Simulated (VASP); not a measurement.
Input of a VASP 6.6.1 run:

Contents of INCAR:

```
PREC = Normal
ENCUT = 520
EDIFF = 1E-4
ISMEAR = 0
SIGMA = 0.15
LREAL = F
LASPH = T
NELM = 60
ALGO = Fast
ISIF = 3
LWAVE = F
LCHARG = F
GGA = PE
IBRION = 2
NSW = 24
EDIFFG = -0.08
```

KPOINTS

```
Automatic mesh
0
Gamma
  5 5 5
```

The input POSCAR:

```
SiB2
1.0
    0.0000000000      3.0317984500      3.0317984500
    3.0317984500      0.0000000000      3.0317984500
    3.0317984500      3.0317984500      0.0000000000
Si B
2 4
Direct
    0.0000000000      0.0000000000      0.0000000000
    0.2500000000      0.2500000000      0.2500000000
    0.6250000000      0.6250000000      0.6250000000
    0.1250000000      0.6250000000      0.6250000000
    0.6250000000      0.1250000000      0.6250000000
    0.6250000000      0.6250000000      0.1250000000
```

Potentials or basis: VASP PAW PBE potentials, release 64 (Si, B).

The run is started by

```bash
$ cat potpaw_PBE.64/Si/POTCAR potpaw_PBE.64/B/POTCAR > POTCAR
$ mpirun -np 1 vasp_std > vasp.out
```

Task: What does it give for the relaxed volume?

Result: 7.94 Å³/atom.

Task: What does it give for the relaxed cell?

Result: a = 4.068 Å, b = 4.068 Å, c = 4.068 Å, α = 60.00°, β = 60.00°, γ = 60.00°.

Task: Estimate the band gap on the k mesh.

Result: None (metal or under the smearing width).

Task: What does it give for the space group after relaxing (to 0.05 Å)?

Result: Fd-3m (No. 227).

Final structure:
```xyz
6
Lattice="0.0000 2.8768 2.8768 2.8768 0.0000 2.8768 2.8768 2.8768 0.0000" Properties=species:S:1:pos:R:3 pbc="T T T"
Si    0.0000    0.0000    0.0000
Si    1.4384    1.4384    1.4384
B     3.5961    3.5961    3.5961
B     3.5961    2.1576    2.1576
B     2.1576    3.5961    2.1576
B     2.1576    2.1576    3.5961
```

Time and hardware: the PBE cell relaxation behind this (6 atoms in its input) needed 11 s (wall time) on one MPI rank of Intel Xeon Platinum 8259CL (Skylake/Cascade Lake). The host was shared with other jobs.
